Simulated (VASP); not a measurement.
Calculation: PBEsol GGA, VASP's PBE PAW potentials (set 64) (plane waves; VASP).

VASP input:

**INCAR**
```
ALGO=Normal
EDIFF=1E-6
EDIFFG=-0.01
ENCUT=480
GGA=PS
IBRION=2
ISIF=3
ISMEAR=0
LASPH=.True.
LCHARG=.False.
LMAXMIX=4
LREAL=.False.
LWAVE=.False.
NELM=100
NSW=60
PREC=Accurate
SIGMA=0.05
SYSTEM=PbS
```

### KPOINTS
```
Automatic mesh
0
Gamma
7 7 7
0 0 0
```

### POSCAR
```
PbS
1
    0.0000000000     2.9496343914     2.9496343914
    2.9496343914     0.0000000000     2.9496343914
    2.9496343914     2.9496343914     0.0000000000
Pb S
1 1
Direct
  0.0000000000   0.0000000000   0.0000000000
  0.5000000000   0.5000000000   0.5000000000
```

POTCAR, in this order: Pb_d S (PBE.64 set). Program: vasp_std.

Output

### OSZICAR
```
       N       E                     dE             d eps       ncg     rms          rms(c)
DAV:   1     0.152144542121E+03    0.15214E+03   -0.95390E+03   560   0.140E+03
DAV:   2     0.341269590061E+01   -0.14873E+03   -0.14526E+03   584   0.345E+02
DAV:   3    -0.952243903223E+01   -0.12935E+02   -0.12869E+02   740   0.107E+02
DAV:   4    -0.984037334662E+01   -0.31793E+00   -0.31778E+00   630   0.193E+01
DAV:   5    -0.985147478234E+01   -0.11101E-01   -0.11101E-01   800   0.364E+00    0.452E+00
DAV:   6    -0.946326231305E+01    0.38821E+00   -0.11905E+00   834   0.919E+00    0.309E+00
DAV:   7    -0.946015539174E+01    0.31069E-02   -0.11665E-01   628   0.204E+00    0.164E+00
DAV:   8    -0.946000057968E+01    0.15481E-03   -0.11278E-02   626   0.130E+00    0.134E-01
DAV:   9    -0.945976795415E+01    0.23263E-03   -0.20746E-03   854   0.432E-01    0.754E-02
DAV:  10    -0.945983523557E+01   -0.67281E-04   -0.17628E-04   602   0.911E-02    0.307E-02
DAV:  11    -0.945983482010E+01    0.41547E-06   -0.20951E-05   694   0.552E-02    0.906E-03
DAV:  12    -0.945983496402E+01   -0.14392E-06   -0.15459E-06   510   0.188E-02
   1 F= -.94598350E+01 E0= -.94598350E+01  d E =-.945983E+01
```

**OUTCAR**
```
------------------------ aborting loop because EDIFF is reached ----------------------------------------
  FORCE on cell =-STRESS in cart. coord.  units (eV):
  Direction    XX          YY          ZZ          XY          YZ          ZX
  --------------------------------------------------------------------------------------
  Total       -0.0040031     -0.0040031     -0.0040031     -0.0000000      0.0000000      0.0000000
  in kB       -0.1249603     -0.1249603     -0.1249603     -0.0000000      0.0000000      0.0000000
  external PRESSURE =      -0.1249603 kB  Pullay stress =       0.0000000 kB
  volume of cell :       51.33
      direct lattice vectors                 reciprocal lattice vectors
     0.000000000  2.949634391  2.949634391    -0.169512534  0.169512534  0.169512534
     2.949634391  0.000000000  2.949634391     0.169512534 -0.169512534  0.169512534
     2.949634391  2.949634391  0.000000000     0.169512534  0.169512534 -0.169512534
  FREE ENERGIE OF THE ION-ELECTRON SYSTEM (eV)
  ---------------------------------------------------
  free  energy   TOTEN  =        -9.4598349640 eV

  energy  without entropy=       -9.4598349640  energy(sigma->0) =       -9.45983496

 reached required accuracy - stopping structural energy minimisation
```
(Selected blocks of OUTCAR.)

OUTCAR:
```
 val. band max:        5.6139388624   @ k =   0.4286   0.0000   0.0000

 cond. band min:       6.4947964773   @ k =   0.4286   0.0000   0.0000


 Fermi energy:         5.8605872911

 k-point     1 :       0.0000    0.0000    0.0000
  band No.  band energies     occupation
      1     -10.8681      2.00000
      2     -10.8681      2.00000
      3     -10.8681      2.00000
      4     -10.8555      2.00000
      5     -10.8555      2.00000
      6      -7.8513      2.00000
      7      -0.1249      2.00000
      8       3.6498      2.00000
      9       3.6498      2.00000
     10       3.6498      2.00000
     11      11.1122      0.00000
     12      11.1122      0.00000
     13      11.1122      0.00000
     14      12.5064      0.00000

 k-point     2 :       0.1429    0.0000    0.0000
  band No.  band energies     occupation
      1     -10.8673      2.00000
      2     -10.8665      2.00000
      3     -10.8665      2.00000
      4     -10.8541      2.00000
      5     -10.8541      2.00000
      6      -7.6712      2.00000
      7      -0.7358      2.00000
      8       3.7063      2.00000
      9       3.7063      2.00000
     10       4.1022      2.00000
     11       9.5762      0.00000
     12      10.1153      0.00000
     13      10.1153      0.00000
     14      12.4264      0.00000

 k-point     3 :       0.2857    0.0000    0.0000
  band No.  band energies     occupation
      1     -10.8788      2.00000
      2     -10.8788      2.00000
      3     -10.8660      2.00000
      4     -10.8349      2.00000
      5     -10.8349      2.00000
      6      -7.1840      2.00000
      7      -1.9395      2.00000
      8       3.8623      2.00000
      9       3.8623      2.00000
     10       4.8888      2.00000
     11       7.7646      0.00000
     12       8.7381      0.00000
     13       8.7381      0.00000
     14      12.7856      0.00000

 k-point     4 :       0.4286    0.0000    0.0000
  band No.  band energies     occupation
...
```

Unless said otherwise, spin-orbit coupling is left out, though it shifts the bands of the heavy elements here.

The compound is PbS in the rock salt structure. It was relaxed first. The start is the result of an earlier pass. The band edges printed are those on the 7×7×7 mesh, which misses the L point, where PbS has its smallest gap, so the gap they give is too wide.
